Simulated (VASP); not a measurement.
An input for the unnamed code (written as the equivalent of a VASP run, and not itself run):

Unnamed-code input:
```yaml
crystal:
  lattice:
    - [0.0000000, 2.5700000, 2.5700000]
    - [2.6085500, 0.0000000, 2.5700000]
    - [2.6085500, 2.5700000, 0.0000000]
  atoms:
    - { symbol: Li, position: [0.0000000, 0.0000000, 0.0000000] }
    - { symbol: Cl, position: [0.5000000, 0.5000000, 0.5000000] }
kpoints:
  mp_grid: { grid: [8, 8, 8] }
hamiltonian:
  xc: pbe
  pseudopotentials: { kind: paw }
scf:
  occupations: { method: gaussian, width: 0.05 }
  max_iter: 100
relax:
  max_steps: 30
  f_tol: 0.01
output: { forces: true, stress: true, eigenvalues: true }
```

Problem. Write the VASP files for the same calculation (PBE).

Solution. Several could match; the one computed here: 
POSCAR:
```
LiCl
1
    0.0000000000     2.5700000000     2.5700000000
    2.6085500000     0.0000000000     2.5700000000
    2.6085500000     2.5700000000     0.0000000000
Li Cl
1 1
Direct
  0.0000000000   0.0000000000   0.0000000000
  0.5000000000   0.5000000000   0.5000000000
```

### KPOINTS
```
K-points
0
Gamma
8 8 8
```

INCAR:
```
ISMEAR = 0   ! Gaussian
IBRION = 2
EDIFF = 1E-7   ! SCF stop (eV)
ENCUT = 600   ! plane-wave cut-off (eV)
NSW = 30
PREC = Accurate
NELM = 100
LWAVE = .FALSE.
SYSTEM = LiCl
LREAL = .FALSE.   ! projection in real space or not
ALGO = Normal
ISIF = 2   ! forces and stress, cell fixed
LASPH = .TRUE.
SIGMA = 0.05   ! width (eV)
GGA = PE   ! PBE
EDIFFG = -0.01
LCHARG = .FALSE.
```

POTCAR, in this order: Li_sv Cl (PBE.64 set). Program: vasp_std.

Limits of the translation: each code has its own PAW files, so the cut-off isn't converted (ENCUT is set for VASP's; basis.ecutwfc is left out, and the unnamed code then takes the one that its files recommend); the unnamed code stops its SCF on the density residual and VASP on the energy change (EDIFF).

The compound is LiCl in the rock salt structure. This cell was strained or had an atom moved on purpose.
